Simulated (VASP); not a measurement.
Data:

```
Sn26Se27
1.0
    0.00000     9.07559     9.07559
    9.07559     0.00000     9.07559
    9.07559     9.07559     0.00000
Sn Se
26 27
Direct
  0.00000   0.00000   0.00000
  0.00000   0.00000   0.33333
  0.00000   0.00000   0.66667
  0.00000   0.33333   0.00000
  0.00000   0.33333   0.33333
  0.00000   0.33333   0.66667
  0.00000   0.66667   0.00000
  0.00000   0.66667   0.33333
  0.00000   0.66667   0.66667
  0.33333   0.00000   0.00000
  0.33333   0.00000   0.33333
  0.33333   0.00000   0.66667
  0.33333   0.33333   0.00000
  0.33333   0.33333   0.33333
  0.33333   0.66667   0.00000
  0.33333   0.66667   0.33333
  0.33333   0.66667   0.66667
  0.66667   0.00000   0.00000
  0.66667   0.00000   0.33333
  0.66667   0.00000   0.66667
  0.66667   0.33333   0.00000
  0.66667   0.33333   0.33333
  0.66667   0.33333   0.66667
  0.66667   0.66667   0.00000
  0.66667   0.66667   0.33333
  0.66667   0.66667   0.66667
  0.16667   0.16667   0.16667
  0.16667   0.16667   0.50000
  0.16671   0.16294   0.83769
  0.16667   0.50000   0.16667
  0.16536   0.49831   0.50570
  0.16700   0.50193   0.83661
  0.16667   0.83333   0.16667
  0.16667   0.83333   0.50000
  0.16667   0.83333   0.83333
  0.50000   0.16667   0.16667
  0.49875   0.16286   0.49971
  0.50240   0.16790   0.83582
  0.50000   0.50000   0.16667
  0.49835   0.50388   0.49845
  0.50000   0.50000   0.83333
  0.50000   0.83333   0.16667
  0.50000   0.83333   0.50000
  0.50000   0.83333   0.83333
  0.83333   0.16667   0.16667
  0.83333   0.16667   0.50000
  0.83333   0.16667   0.83333
  0.83333   0.50000   0.16667
  0.83333   0.50000   0.50000
  0.83333   0.50000   0.83333
  0.83333   0.83333   0.16667
  0.83333   0.83333   0.50000
  0.83333   0.83333   0.83333
```
Cell charge -2.

Calculation: PBE GGA, VASP's PBE PAW potentials (set 64) (plane waves; VASP). Numerical set-up: PREC = Normal, LREAL = Auto, ISYM = 0, NELECT = 268.0, EDIFF = 1E-5, 400 eV cut-off, 1×1×1 Γ-centred mesh, Gaussian smearing of 0.050 eV, potentials Sn Se.

The cell is charged, with a uniform compensating background. The supercell is sampled at Γ alone, which is coarse: total energies, pressure and levels can be off, energies of defects by several tenths of an eV.

Question: The ions are relaxed. Give the cell that the relaxation ends in.

Answer: 
```
Sn26Se27
1.0
    0.00000     9.07559     9.07559
    9.07559     0.00000     9.07559
    9.07559     9.07559     0.00000
Sn Se
26 27
Direct
  0.00012   0.99976   0.00027
  0.99891   0.99892   0.33222
  0.99902   0.99904   0.66946
  0.00707   0.33342   0.99280
  0.99888   0.33637   0.33217
  0.00733   0.33328   0.66662
  0.00000   0.66680   0.00018
  0.00007   0.66632   0.33379
  0.00727   0.65940   0.66664
  0.33336   0.00692   0.99292
  0.33641   0.99896   0.33211
  0.33334   0.00716   0.66651
  0.33333   0.33342   0.99293
  0.33342   0.33323   0.34068
  0.33052   0.66758   0.00088
  0.33332   0.65927   0.34061
  0.33334   0.65957   0.66649
  0.66675   0.00023   0.99961
  0.66679   0.99972   0.33319
  0.65961   0.00709   0.66637
  0.66776   0.33022   0.00089
  0.65937   0.33330   0.34043
  0.65967   0.33350   0.66638
  0.66778   0.66765   0.00087
  0.66668   0.66671   0.33310
  0.66772   0.66768   0.66340
  0.16664   0.16648   0.16794
  0.16613   0.16631   0.50015
  0.16412   0.16322   0.83712
  0.16796   0.49850   0.16745
  0.16393   0.50206   0.49866
  0.16431   0.50267   0.83682
  0.16823   0.83346   0.16688
  0.16632   0.83433   0.50000
  0.16752   0.83330   0.83256
  0.49808   0.16840   0.16769
  0.50208   0.16348   0.49798
  0.50283   0.16420   0.83679
  0.49990   0.50028   0.16633
  0.50228   0.50307   0.49763
  0.50030   0.50050   0.83392
  0.49848   0.83276   0.16760
  0.49867   0.83336   0.50175
  0.50037   0.83237   0.83394
  0.83327   0.16851   0.16702
  0.83389   0.16670   0.49993
  0.83312   0.16824   0.83218
  0.83277   0.49827   0.16745
  0.83385   0.49841   0.50181
  0.83245   0.50029   0.83409
  0.83368   0.83300   0.16741
  0.83339   0.83328   0.50251
  0.83283   0.83348   0.83221
```
Cell charge -2.

Question: How much energy does the relaxation gain?

Answer: The energy (σ→0) changes by -5.6 meV/atom, in 8 ionic steps.

The cell is a supercell with a defect, built from a database entry that may be metastable or hypothetical: vac_Sn, charge -2. The run is not spin-polarised, so no state with unpaired spins was tried.
